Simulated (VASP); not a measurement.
# SrNi2As2 (I4/mmm) in VASP: single point with PBEsol

Aim: the single point of SrNi2As2 with PBEsol.

All numbers are computed with VASP 6.6.1; they aren't measurements. Logs are shortened: lines on timing, memory, paths and dates and some standing lists are left out, and cuts for length are marked.

## (1) The cell of the first run

The structure is tetragonal, space group I4/mmm (No. 139). Conventional cell: a = 4.112 Å, b = 4.112 Å, c = 10.126 Å, α = 90.00°, β = 90.00°, γ = 90.00°. Sr (site symmetry 4/mmm) has 10 As at 3.23 to 3.67 Å and 8 Ni at 3.26 Å and 4 Sr at 4.11 Å within 4.2 Å. Ni (site symmetry -4m2) has 4 As at 2.35 Å and 4 Ni at 2.91 Å within 3.1 Å. As (site symmetry 4mm) has 4 Ni at 2.35 Å and 1 As at 2.79 Å within 3.1 Å.

## (2) Single point, PBEsol

File POSCAR:

```
SrNi2As2
1.0
   -2.0560678835      2.0560678835      5.0631633800
    2.0560678835     -2.0560678835      5.0631633800
    2.0560678835      2.0560678835     -5.0631633800
Sr Ni As
1 2 2
Direct
    0.0000000000      0.0000000000      0.0000000000
    0.7500000000      0.2500000000      0.5000000000
    0.2500000000      0.7500000000      0.5000000000
    0.3620363076      0.3620363076      0.0000000000
    0.6379636924      0.6379636924      0.0000000000
```

File INCAR.step1:

```
PREC = Accurate
ENCUT = 520
EDIFF = 1E-6
ISMEAR = 0
SIGMA = 0.1
LREAL = False
LASPH = True
NELM = 100
ALGO = Fast
ISIF = 2
LWAVE = False
LCHARG = True
LMAXMIX = 4
GGA = PS
NBANDS = 28
```

File KPOINTS.step1:

```
regular mesh
0
Gamma
  12 12 12
```

File INCAR.step2:

```
PREC = Accurate
ENCUT = 520
EDIFF = 1E-6
ISMEAR = -5
SIGMA = 0.1
LREAL = False
LASPH = True
NELM = 100
ALGO = Fast
ISIF = 2
LWAVE = False
LCHARG = False
LMAXMIX = 4
GGA = PS
LORBIT = 11
NEDOS = 1001
ICHARG = 11
```

File KPOINTS.step2:

```
regular mesh
0
Gamma
  18 18 18
```

Potentials or basis: VASP PAW PBE potentials, release 64 (Sr_sv, Ni, As).

Command:

```console
$ cat potpaw_PBE.64/Sr_sv/POTCAR potpaw_PBE.64/Ni/POTCAR potpaw_PBE.64/As/POTCAR > POTCAR
$ cp INCAR.step1 INCAR
$ cp KPOINTS.step1 KPOINTS
$ mpirun -np 1 vasp_std > vasp.out
$ cp INCAR.step2 INCAR
$ cp KPOINTS.step2 KPOINTS
$ mpirun -np 1 vasp_std > vasp.out
```

OUTCAR:

```text
PREC = Accurate
   ENCUT = 520
   EDIFF = 1E-6
   ISMEAR = -5
   LREAL = False
   LASPH = True
   NELM = 100
   ISIF = 2
   GGA = PS
   LORBIT = 11
   ICHARG = 11

 ion  position               nearest neighbor table
   1  0.000  0.000  0.000-   5 3.23   5 3.23   5 3.23   4 3.23   4 3.23   4 3.23   5 3.23   4 3.23
                             2 3.26   3 3.26   2 3.26   3 3.26   2 3.26   2 3.26   3 3.26   3 3.26
   2  0.750  0.250  0.500-   4 2.35   5 2.35   4 2.35   5 2.35   3 2.91   3 2.91   3 2.91   3 2.91
                             1 3.26   1 3.26   1 3.26   1 3.26
   3  0.250  0.750  0.500-   4 2.35   5 2.35   4 2.35   5 2.35   2 2.91   2 2.91   2 2.91   2 2.91
                             1 3.26   1 3.26   1 3.26   1 3.26
   4  0.362  0.362  0.000-   2 2.35   3 2.35   3 2.35   2 2.35   5 2.79   1 3.23   1 3.23   1 3.23
                             1 3.23   1 3.67
   5  0.638  0.638  0.000-   3 2.35   2 2.35   2 2.35   3 2.35   4 2.79   1 3.23   1 3.23   1 3.23
                             1 3.23   1 3.67

  LATTYP: Found a body centered tetragonal cell.
 ALAT       =     4.1121357670
 C/A-ratio  =     2.4625467965

  Lattice vectors:

 A1 = (  -2.0560678835,   2.0560678835,   5.0631633800)
 A2 = (   2.0560678835,  -2.0560678835,   5.0631633800)
 A3 = (   2.0560678835,   2.0560678835,  -5.0631633800)

Analysis of symmetry for initial positions (statically):
=====================================================================
 Subroutine PRICEL returns:
 Original cell was already a primitive cell.

 Routine SETGRP: Setting up the symmetry group for a
 body centered tetragonal supercell.

 Subroutine GETGRP returns: Found 16 space group operations
 (whereof 16 operations were pure point group operations)
 out of a pool of 16 trial point group operations.

The static configuration has the point symmetry D_4h.

Analysis of symmetry for dynamics (positions and initial velocities):
=====================================================================
 Subroutine PRICEL returns:
 Original cell was already a primitive cell.

 Routine SETGRP: Setting up the symmetry group for a
 body centered tetragonal supercell.

 Subroutine GETGRP returns: Found 16 space group operations
 (whereof 16 operations were pure point group operations)
 out of a pool of 16 trial point group operations.

The dynamic configuration has the point symmetry D_4h.

 Subroutine INISYM returns: Found 16 space group operations
 (whereof 16 operations are pure point group operations),
 and found     1 'primitive' translations

----------------------------------------------------------------------------------------

                                     Primitive cell

  volume of cell :      85.6164

  direct lattice vectors                    reciprocal lattice vectors
    -2.056067883  2.056067883  5.063163380     0.000000000  0.243182632  0.098752492
     2.056067883 -2.056067883  5.063163380     0.243182632  0.000000000  0.098752492
     2.056067883  2.056067883 -5.063163380     0.243182632  0.243182632  0.000000000

  length of vectors
     5.838703083  5.838703083  5.838703083     0.262468755  0.262468755  0.343912177

  position of ions in fractional coordinates (direct lattice)
     0.000000000  0.000000000  0.000000000
     0.750000000  0.250000000  0.500000000
     0.250000000  0.750000000  0.500000000
     0.362036308  0.362036308  0.000000000
     0.637963692  0.637963692  0.000000000

  ion indices of the primitive-cell ions
   primitive index   ion index
                 1           1
                 2           2
                 3           3
                 4           4
                 5           5

----------------------------------------------------------------------------------------

 KPOINTS: regular mesh

Automatic generation of k-mesh.
 Grid dimensions read from file:
 generate k-points for:   18   18   18

 Generating k-lattice:

  Cartesian coordinates                     Fractional coordinates (reciprocal lattice)
     0.000000000  0.013510146  0.005486250     0.055555556  0.000000000  0.000000000
     0.013510146  0.000000000  0.005486250     0.000000000  0.055555556  0.000000000
     0.013510146  0.013510146  0.000000000     0.000000000  0.000000000  0.055555556

  Length of vectors
     0.014581597  0.014581597  0.019106232

  Shift w.r.t. Gamma in fractional coordinates (k-lattice)
     0.000000000  0.000000000  0.000000000

 TETIRR: Found   7414 inequivalent tetrahedra from    34992

 Subroutine IBZKPT returns following result:
 ===========================================

 Found    480 irreducible k-points:

 Following reciprocal coordinates:
            Coordinates               Weight
  0.000000  0.000000  0.000000      1.000000
  0.055556  0.000000  0.000000      8.000000
  0.111111  0.000000  0.000000      8.000000
  0.166667  0.000000  0.000000      8.000000
  0.222222  0.000000 -0.000000      8.000000
  0.277778 -0.000000  0.000000      8.000000
[... 16 lines left out ...]
 -0.277778  0.055556  0.000000     16.000000
 -0.222222  0.055556  0.000000     16.000000
 [... further k-points ...]
   k-points           NKPTS =    480   k-points in BZ     NKDIM =    480   number of bands    NBANDS=     24
   number of dos      NEDOS =   1001   number of ions     NIONS =      5
   total plane-waves  NPLWV = 110592
   dimension x,y,z NGX =    48 NGY =   48 NGZ =   48
   dimension x,y,z NGXF=    96 NGYF=   96 NGZF=   96
   ions per type =               1   2   2
   NGX,Y,Z   is equivalent  to a cutoff of  13.67, 13.67, 13.67 a.u.
   NGXF,Y,Z  is equivalent  to a cutoff of  27.33, 27.33, 27.33 a.u.
 SYSTEM =  unknown system
   PREC   = accura    normal or accurate (medium, high low for compatibility)
   ISTART =      0    job   : 0-new  1-cont  2-samecut
   ICHARG =     11    charge: 1-file 2-atom 10-const
   ISPIN  =      1    spin polarized calculation?
   LNONCOLLINEAR =      F non collinear calculations
   LSORBIT =      F    spin-orbit coupling
   LASPH  =      T    aspherical Exc in radial PAW
   ENCUT  =  520.0 eV  38.22 Ry    6.18 a.u.  10.86 10.86 10.86*2*pi/ulx,y,z
   NELM   =    100;   NELMIN=  2; NELMDL=  0     # of ELM steps
   EDIFF  = 0.1E-05   stopping-criterion for ELM
   LREAL  =      F    real-space projection
   EDIFFG = 0.1E-04   stopping-criterion for IOM
   NSW    =      0    number of steps for IOM
   IBRION =     -1    ionic relax: 0-MD 1-quasi-New 2-CG
   NFREE  =      0    steps in history (QN), initial steepest desc. (CG)
   ISIF   =      2    stress and relaxation
   ISYM   =      2    0-nonsym 1-usesym 2-fastsym
   POTIM  = 0.5000    time-step for ionic-motion
   TEBEG  =    0.0;   TEEND  =   0.0 temperature during run
   PSTRESS=    0.0 pullay stress
   NELECT =      40.0000    total number of electrons
   NUPDOWN=      -1.0000    fix difference up-down
   EMIN   =  10.00;   EMAX   =-10.00  energy-range for DOS
   EFERMI =   0.00;   METHOD = LEGACY
   ISMEAR =    -5;   SIGMA  =   0.10  broadening in eV -4-tet -1-fermi 0-gaus
   EFERMI_NEDOS =   21; number of points for ismear=-14 and -15
   IALGO  =     68    algorithm
   IMIX   =      4    mixing-type and parameters
     AMIX     =   0.40;   BMIX     =  1.00
     AMIX_MAG =   1.60;   BMIX_MAG =  1.00
  volume/ion in A,a.u.               =      17.12       115.55
  Fermi-wavevector in a.u.,A,eV,Ry     =   1.270309  2.400535 21.955501  1.613684
  Thomas-Fermi vector in A             =   2.403303
   LORBIT       =     11    0 simple, 1 ext, 2 COOP (PROOUT), +10 PAW based schemes
   GGA     = PS    functional components
   LHFCALC =     F    Hartree Fock is set to
   AEXX    =    0.0000 exact exchange contribution
   IVDW    =     0    specifies the selected vdW correction
   LEPSILON=     F    determine dielectric tensor
   LRPA    =     F    only Hartree local field effects (RPA)
 non-spin polarized calculation
 RMM-DIIS sequential band-by-band and
 Fermi weights with tetrahedron method with Bloechl corrections
  energy-cutoff  :      520.00
  volume of cell :       85.62
 maximum number of plane-waves:      2339
 NGX is ok and might be reduce to    48

 number of electron      39.9999997 magnetization

 Free energy of the ion-electron system (eV)
  ---------------------------------------------------
  ext. energy  EPLUGINS =         0.00000000
  ---------------------------------------------------
  free energy    TOTEN  =       -27.85849653 eV

  energy without entropy =      -27.85849653  energy(sigma->0) =      -27.85849653

 E-fermi :   6.4813     XC(G=0): -11.2015

 val. band max:        6.5143748952   @ k =  -0.3889   0.3889   0.3889
 cond. band min:       6.4765684532   @ k =   0.5000   0.5000   0.2222
 fundamental gap:     -0.0378064420
 Fermi energy:         6.4813190751

 k-point     1 :       0.0000    0.0000    0.0000
  band No.  band energies     occupation
      1     -28.2754      2.00000
      2     -10.4458      2.00000
      3     -10.3705      2.00000
      4     -10.3705      2.00000
      5      -6.6733      2.00000
      6      -3.8901      2.00000
[... 16 lines left out ...]
     23       9.4264      0.00000
     24       9.4594      0.00000

 k-point     2 :       0.0556    0.0000    0.0000
  band No.  band energies     occupation
      1     -28.2750      2.00000
      2     -10.4453      2.00000
      3     -10.3814      2.00000
      4     -10.3696      2.00000
      5      -6.6431      2.00000
      6      -3.9064      2.00000
[... 16 lines left out ...]
     23       9.4314      0.00000
     24       9.5784      0.00000
[... 565 lines left out ...]
     23       9.2282      0.00000
     24      10.1447      0.00000

 k-point    24 :      -0.2222    0.0556    0.0000
  band No.  band energies     occupation
      1     -28.2705      2.00000
      2     -10.5127      2.00000
      3     -10.4312      2.00000
      4     -10.3659      2.00000
      5      -6.2454      2.00000
      6      -4.0819      2.00000
[... 16 lines left out ...]
     23       9.2366      0.00000
     24      10.5674      0.00000

 [... further k-points ...]
[... 5 lines left out ...]
  --------------------------------------------------------------------------------------
  -------------------------------------------------------------------------------------
  Total        0.4446686      0.4446686      0.3738945      0.0000000     -0.0000000      0.0000000
  in kB        8.3212818      8.3212818      6.9968541      0.0000000     -0.0000000      0.0000000
  external PRESSURE =       7.8798059 kB  Pullay stress =       0.0000000 kB

 VOLUME and BASIS-vectors are now :
 -----------------------------------------------------------------------------
  energy-cutoff  :      520.00
  volume of cell :       85.62
      direct lattice vectors                 reciprocal lattice vectors
    -2.056067883  2.056067883  5.063163380     0.000000000  0.243182632  0.098752492
     2.056067883 -2.056067883  5.063163380     0.243182632  0.000000000  0.098752492
     2.056067883  2.056067883 -5.063163380     0.243182632  0.243182632  0.000000000

 POSITION                                       TOTAL-FORCE (eV/Angst)
 -----------------------------------------------------------------------------------
      0.00000      0.00000      0.00000        -0.000000     -0.000000      0.000000
      0.00000      2.05607      2.53158        -0.000000     -0.000000      0.000000
      2.05607      0.00000      2.53158        -0.000000     -0.000000      0.000000
      0.00000      0.00000      3.66610         0.000000      0.000000      0.023741
      0.00000      0.00000      6.46023         0.000000      0.000000     -0.023741
 -----------------------------------------------------------------------------------
    total drift:                                0.000000     -0.000000      0.000000

  FREE ENERGIE OF THE ION-ELECTRON SYSTEM (eV)
  ---------------------------------------------------
  free  energy   TOTEN  =       -27.8584965287 eV

  energy  without entropy=      -27.8584965287  energy(sigma->0) =      -27.85849653

 total charge

# of ion       s       p       d       tot
------------------------------------------
    1        2.011   5.758   0.285   8.054
    2        0.449   0.484   8.481   9.413
    3        0.449   0.484   8.481   9.413
    4        1.214   1.525   0.078   2.817
    5        1.214   1.525   0.078   2.817
--------------------------------------------------
tot          5.336   9.776  17.403  32.515
```

Wall time 39 min (1 thread of Intel Xeon 6975P-C (Granite Rapids), shared host); peak memory 1.1 GiB.

Results:

* Valence electrons inside the program's atomic spheres: Sr 8.05; Ni 9.41; As 2.82

Levels at points of the mesh, in eV from the Fermi level:
| k point | band 16 | band 17 | band 18 | band 19 | band 20 | band 21 | band 22 | band 23 | band 24 |
| --- | --- | --- | --- | --- | --- | --- | --- | --- | --- |
| (0.00, 0.00, 0.00) | -1.46 | -1.33 | -1.33 | -0.87 | 0.57 | 1.06 | 1.06 | 2.95 | 2.98 |
| (0.50, 0.00, 0.00) | -2.00 | -1.71 | -1.36 | -0.16 | 0.50 | 0.92 | 0.98 | 2.54 | 3.40 |
| (0.50, 0.50, 0.00) | -1.59 | -1.58 | -1.35 | -1.34 | -0.73 | -0.68 | 0.24 | 3.96 | 4.49 |
| (0.50, 0.50, 0.50) | -1.16 | -1.16 | -0.87 | 0.28 | 0.45 | 0.86 | 2.06 | 2.07 | 2.07 |

Caveat: the PAW data sets were made with another functional, which shifts forces and pressure a little.
